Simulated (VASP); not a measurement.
System: MoS2, space group Fm-3m.

```xyz
3
Lattice="0.0000 2.9902 2.9902 2.9902 0.0000 2.9902 2.9902 2.9902 0.0000" Properties=species:S:1:pos:R:3 pbc="T T T"
Mo    0.0000    0.0000    0.0000
S     1.4951    1.4951    1.4951
S     4.4853    4.4853    4.4853
```

Computed with VASP 6.6.1: HSE06, no spin polarisation; plane waves and PAW (Mo_sv, S); invented cell. Run with PAW datasets (Mo_sv, S), PAW release PBE 64, 4×4×4 k-mesh, points per path segment 8, ENCUT 400 eV, ISMEAR 0, SIGMA 0.02 eV.

What does the calculation give for the electronic bands?

An even count of 26 valence electrons could fill 13 bands, but bands overlap in energy here, so the system is a metal. Of the bands kept, 2 cross the Fermi level on this path.

Electronic bands along the path, in eV, zero at the Fermi level; # counts the bands kept:

| point | #4 | #5 | #6 | #7 | #8 | #9 | #10 | #11 |
| --- | --- | --- | --- | --- | --- | --- | --- | --- |
| Γ | -1.12 | -1.12 | -0.87 | -0.87 | -0.87 | 4.68 | 4.68 | 4.68 |
| 0.57 of the way | -3.05 | -1.74 | -1.74 | -0.59 | -0.16 | 3.21 | 3.21 | 4.12 |
| X | -2.83 | -2.83 | -0.68 | -0.18 | 0.75 | 2.06 | 3.86 | 3.86 |
| 0.57 of the way | -3.34 | -2.78 | -0.35 | 0.06 | 0.52 | 2.12 | 3.00 | 4.16 |
| W | -4.22 | -2.75 | -0.28 | 0.36 | 0.38 | 2.37 | 2.37 | 4.34 |
| 0.43 of the way | -3.81 | -2.71 | -0.26 | 0.20 | 0.24 | 2.23 | 2.78 | 4.19 |
| K | -3.59 | -2.65 | -0.18 | -0.01 | 0.02 | 2.19 | 3.37 | 3.73 |
| 0.57 of the way | -3.52 | -3.46 | -1.23 | -0.65 | 0.61 | 2.63 | 3.16 | 4.32 |
| Γ | -1.12 | -1.12 | -0.87 | -0.87 | -0.87 | 4.68 | 4.68 | 4.68 |
| 0.57 of the way | -3.05 | -2.98 | -2.98 | 0.04 | 0.04 | 2.10 | 4.05 | 4.05 |
| L | -3.44 | -3.42 | -3.42 | -0.54 | -0.54 | 1.96 | 4.35 | 4.35 |
| 0.43 of the way | -3.64 | -2.77 | -2.29 | -0.26 | -0.25 | 2.14 | 3.86 | 4.07 |
| U | -3.59 | -2.65 | -0.18 | -0.01 | 0.02 | 2.19 | 3.37 | 3.73 |
| 0.43 of the way | -3.72 | -2.68 | -0.24 | 0.12 | 0.16 | 2.21 | 2.95 | 4.08 |
| W | -4.22 | -2.75 | -0.28 | 0.36 | 0.38 | 2.37 | 2.37 | 4.34 |
| 0.43 of the way | -3.95 | -2.58 | -1.27 | -0.17 | 0.04 | 2.32 | 3.34 | 3.99 |
| L | -3.44 | -3.42 | -3.42 | -0.54 | -0.54 | 1.96 | 4.35 | 4.35 |
| 0.57 of the way | -3.74 | -2.64 | -1.67 | -0.16 | -0.10 | 2.27 | 3.61 | 3.92 |
| K | -3.59 | -2.65 | -0.18 | -0.01 | 0.02 | 2.19 | 3.37 | 3.73 |
| jump to U | -3.59 | -2.65 | -0.18 | -0.01 | 0.02 | 2.19 | 3.37 | 3.73 |
| 0.57 of the way | -2.98 | -2.80 | -0.52 | -0.14 | 0.65 | 2.08 | 3.68 | 3.81 |
| X | -2.83 | -2.83 | -0.68 | -0.18 | 0.75 | 2.06 | 3.86 | 3.86 |

Of the projections kept (Mo, S), the largest for each band there; the rest of the weight can lie on other orbitals:

| point | #4 | #5 | #6 | #7 | #8 | #9 | #10 | #11 |
| --- | --- | --- | --- | --- | --- | --- | --- | --- |
| Γ | Mo 1.00 | Mo 1.00 | S 0.96 | S 0.96 | S 0.96 | Mo 0.78 | Mo 0.78 | Mo 0.78 |
| X | Mo 0.59 | Mo 0.59 | Mo 0.96 | Mo 1.00 | S 1.00 | Mo 0.88 | Mo 0.52 | Mo 0.52 |
| W | S 0.68 | Mo 0.61 | Mo 0.99 | Mo 0.90 | S 1.00 | Mo 0.80 | Mo 0.80 | S 0.51 |
| K | Mo 0.54 | Mo 0.50 | Mo 0.94 | S 0.92 | Mo 0.96 | Mo 0.86 | Mo 0.56 | Mo 0.63 |
| Γ | Mo 1.00 | Mo 1.00 | S 0.96 | S 0.96 | S 0.96 | Mo 0.78 | Mo 0.78 | Mo 0.78 |
| L | S 0.97 | S 0.92 | S 0.92 | Mo 0.99 | Mo 0.99 | Mo 0.85 | Mo 0.74 | Mo 0.74 |

Wall times in the study that this comes from, which may hold more runs than are used here (VASP, MoS2, 3 atoms, cutoff 400 eV), all on 4 MPI ranks of AMD EPYC 7R43 (Zen 3), shared host:

| run | level | k-mesh | wall time |
| --- | --- | --- | --- |
| relaxation of atoms | PBE | 8×8×8 | 8.2 s |
| SCF and bands | PBE | 12×12×12 | 52 s |
| SCF and bands | PBE, spin-orbit | 8×8×8 | 1.9 min |
| SCF | PBE | 4×4×4 | 3.4 s |
| SCF and bands | HSE06 | 4×4×4 | 9.7 min |

[Lines on the potential files, build, host, timing and source positions are cut from VASP's logs without a mark.]

[Logs are printed without paths, hosts, clocks, repeated set-up lines and the standing remarks that a program may print on its own settings, such as how far it seeks lower states.]

[Hosts, paths, dates, database ids (printed as entryN), source tags and the programs' standing remarks are cut or masked in the printed files.]

[In band tables of VASP the shares of atoms and orbitals are scaled to a sum of 1 inside the atoms' spheres.]
